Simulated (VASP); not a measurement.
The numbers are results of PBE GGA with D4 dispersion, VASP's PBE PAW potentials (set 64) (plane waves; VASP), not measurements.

VASP ran on this input.

### KPOINTS
```
Automatic mesh
0
Gamma
6 6 6
0 0 0
```

POSCAR:
```
Mg2Si
1
    0.0000000000     3.1456761991     3.1456761991
    3.1456761991     0.0000000000     3.1456761991
    3.1456761991     3.1456761991     0.0000000000
Mg Si
2 1
Direct
  0.2500000000   0.2500000000   0.2500000000
  0.7500000000   0.7500000000   0.7500000000
  0.0000000000   0.0000000000   0.0000000000
```

INCAR:
```
SYSTEM = Mg2Si
PREC = Accurate
ENCUT = 520
EDIFF = 1E-7
NELM = 100
ALGO = Normal
LREAL = .FALSE.
LASPH = .TRUE.
ISMEAR = 0
SIGMA = 0.05
GGA = PE
IVDW = 13
LWAVE = .FALSE.
LCHARG = .FALSE.
ISIF = 2
```

POTCAR, in this order: Mg Si (PBE.64 set). Program: vasp_std.

The resulting files:

File OSZICAR:
```
       N       E                     dE             d eps       ncg     rms          rms(c)
DAV:   1     0.777813261629E+01    0.77781E+01   -0.28692E+03   256   0.743E+02
DAV:   2    -0.908243058617E+01   -0.16861E+02   -0.16605E+02   384   0.688E+01
DAV:   3    -0.944649061661E+01   -0.36406E+00   -0.36406E+00   288   0.115E+01
DAV:   4    -0.944973813229E+01   -0.32475E-02   -0.32475E-02   432   0.122E+00
DAV:   5    -0.944974141843E+01   -0.32861E-05   -0.32861E-05   304   0.353E-02    0.357E+00
DAV:   6    -0.895578084875E+01    0.49396E+00   -0.12089E+00   264   0.464E+00    0.204E+00
DAV:   7    -0.888414319005E+01    0.71638E-01   -0.41001E-01   312   0.289E+00    0.939E-01
DAV:   8    -0.888411092437E+01    0.32266E-04   -0.10735E-02   272   0.770E-01    0.229E-01
DAV:   9    -0.888410717917E+01    0.37452E-05   -0.15153E-04   352   0.944E-02    0.160E-01
DAV:  10    -0.888418718895E+01   -0.80010E-04   -0.19055E-04   280   0.816E-02    0.694E-02
DAV:  11    -0.888418165243E+01    0.55365E-05   -0.84803E-06   304   0.156E-02    0.351E-02
DAV:  12    -0.888418011596E+01    0.15365E-05   -0.10608E-05   272   0.156E-02    0.452E-03
DAV:  13    -0.888418021205E+01   -0.96087E-07   -0.34935E-07   328   0.381E-03
   1 F= -.95389218E+01 E0= -.95388970E+01  d E =-.494905E-04
```

OUTCAR:
```
------------------------ aborting loop because EDIFF is reached ----------------------------------------
  Edisp (eV):   -0.65474
  FORCE on cell =-STRESS in cart. coord.  units (eV):
  Direction    XX          YY          ZZ          XY          YZ          ZX
  --------------------------------------------------------------------------------------
  Total       0.04232     0.04232     0.04232     0.00000     0.00000     0.00000
  in kB       1.08918     1.08918     1.08918     0.00000     0.00000     0.00000
  external pressure =        1.09 kB  Pullay stress =        0.00 kB
  volume of cell :       62.25
      direct lattice vectors                 reciprocal lattice vectors
     0.000000000  3.145676199  3.145676199    -0.158948337  0.158948337  0.158948337
     3.145676199  0.000000000  3.145676199     0.158948337 -0.158948337  0.158948337
     3.145676199  3.145676199  0.000000000     0.158948337  0.158948337 -0.158948337
  FREE ENERGIE OF THE ION-ELECTRON SYSTEM (eV)
  ---------------------------------------------------
  free  energy   TOTEN  =        -9.5389217914 eV

  energy  without entropy=       -9.5388723009  energy(sigma->0) =       -9.53889705
```
(Selected blocks of OUTCAR.)

The compound is Mg2Si in the antifluorite structure. It was relaxed first.
